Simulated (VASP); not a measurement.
All values below come from PBE GGA, VASP's PBE PAW potentials (set 64) (plane waves; VASP).

Input for VASP

### INCAR
```
! general
SYSTEM =BaZrO3
PREC   =Accurate
ENCUT  =620   ! plane-wave cut-off (eV)
LREAL  =F   ! projection in real space or not
LASPH  =T   ! aspherical one-centre terms

! electronic loop
EDIFF  =1E-6   ! SCF stop (eV)
NELM   =100   ! most electronic steps
ALGO   =Normal
LMAXMIX=4   ! l cut-off of mixed one-centre charges

! smearing
ISMEAR =0   ! Gaussian
SIGMA  =0.05   ! width (eV)

! functional
GGA    =PE   ! PBE

! ions
IBRION =2   ! conjugate gradients
NSW    =40   ! most ionic steps
ISIF   =3   ! ions, shape and volume
EDIFFG =-0.02   ! ionic stop
PSTRESS=450   ! kbar

! output
LWAVE  =F
LCHARG =F
```

KPOINTS:
```
Automatic mesh
0
Gamma
6 6 6
0 0 0
```

POSCAR:
```
BaZrO3
1.0
  3.9680968526   0.0000000000   0.0000000000
  0.0000000000   3.9680968526   0.0000000000
  0.0000000000   0.0000000000   3.9680968526
Ba Zr O
1 1 3
direct
  0.0000000000   0.0000000000   0.0000000000
  0.5000000000   0.5000000000   0.5000000000
  0.5000000000   0.0000000000   0.5000000000
  0.0000000000   0.5000000000   0.5000000000
  0.5000000000   0.5000000000   0.0000000000
```

POTCAR, in this order: Ba_sv Zr_sv O (PBE.64 set). Program: vasp_std.

The resulting files:

OSZICAR:
```
       N       E                     dE             d eps       ncg     rms          rms(c)
DAV:   1     0.373126453113E+03    0.37313E+03   -0.25437E+04   960   0.192E+03
DAV:   2    -0.248074473818E+02   -0.39793E+03   -0.38938E+03  1224   0.437E+02
DAV:   3    -0.469418257563E+02   -0.22134E+02   -0.22112E+02  1584   0.102E+02
DAV:   4    -0.474255673508E+02   -0.48374E+00   -0.48358E+00  1288   0.122E+01
DAV:   5    -0.474344842304E+02   -0.89169E-02   -0.89163E-02  1392   0.134E+00    0.436E+01
DAV:   6    -0.400266170542E+02    0.74079E+01   -0.42202E+01  1152   0.477E+01    0.204E+01
DAV:   7    -0.401184402432E+02   -0.91823E-01   -0.26562E+00  1392   0.105E+01    0.109E+01
DAV:   8    -0.401276442224E+02   -0.92040E-02   -0.19471E-01  1224   0.390E+00    0.761E-01
DAV:   9    -0.401234683019E+02    0.41759E-02   -0.57028E-02  1160   0.143E+00    0.355E-01
DAV:  10    -0.401242711871E+02   -0.80289E-03   -0.97394E-03  1368   0.935E-01    0.159E-01
DAV:  11    -0.401241600773E+02    0.11111E-03   -0.70461E-04  1208   0.246E-01    0.329E-02
DAV:  12    -0.401241789139E+02   -0.18837E-04   -0.86032E-05  1344   0.821E-02    0.216E-02
DAV:  13    -0.401241803819E+02   -0.14680E-05   -0.11233E-05  1344   0.198E-02    0.477E-03
DAV:  14    -0.401241802535E+02    0.12836E-06   -0.30112E-07   768   0.411E-03
   1 F= -.22575328E+02 E0= -.22575328E+02  d E =-.225753E+02
```

**OUTCAR**
```
------------------------ aborting loop because EDIFF is reached ----------------------------------------
  FORCE on cell =-STRESS in cart. coord.  units (eV):
  Direction    XX          YY          ZZ          XY          YZ          ZX
  --------------------------------------------------------------------------------------
  Total       17.5108639     17.5108639     17.5108639     -0.0000000     -0.0000000     -0.0000000
  in kB      449.0258711    449.0258711    449.0258711     -0.0000000     -0.0000000     -0.0000000
  external PRESSURE =      -0.9741289 kB  Pullay stress =     450.0000000 kB
  volume of cell :       62.48
      direct lattice vectors                 reciprocal lattice vectors
     3.968096853  0.000000000  0.000000000     0.252009978  0.000000000  0.000000000
     0.000000000  3.968096853  0.000000000     0.000000000  0.252009978  0.000000000
     0.000000000  0.000000000  3.968096853     0.000000000  0.000000000  0.252009978
 POSITION                                       TOTAL-FORCE (eV/Angst)
 -----------------------------------------------------------------------------------
      0.00000      0.00000      0.00000         0.000000      0.000000      0.000000
      1.98405      1.98405      1.98405         0.000000      0.000000      0.000000
      1.98405      0.00000      1.98405         0.000000      0.000000      0.000000
      0.00000      1.98405      1.98405         0.000000      0.000000      0.000000
      1.98405      1.98405      0.00000         0.000000      0.000000      0.000000
 -----------------------------------------------------------------------------------
    total drift:                                0.000000     -0.000000     -0.000000
  FREE ENERGIE OF THE ION-ELECTRON SYSTEM (eV)
  ---------------------------------------------------
  free  energy   TOTEN  =       -40.1241802535 eV

  energy  without entropy=      -40.1241802535  energy(sigma->0) =      -40.12418025
  enthalpy is  TOTEN    =       -22.5753277913 eV   P V=       17.5488524622

 reached required accuracy - stopping structural energy minimisation
```
(Selected blocks of OUTCAR.)

The compound is BaZrO3, held in the cubic perovskite structure by symmetry: the forces on the atoms vanish for that reason, and the octahedral tilts that pressure favours in this compound can't appear. It was relaxed first under an external pressure of 45 GPa.
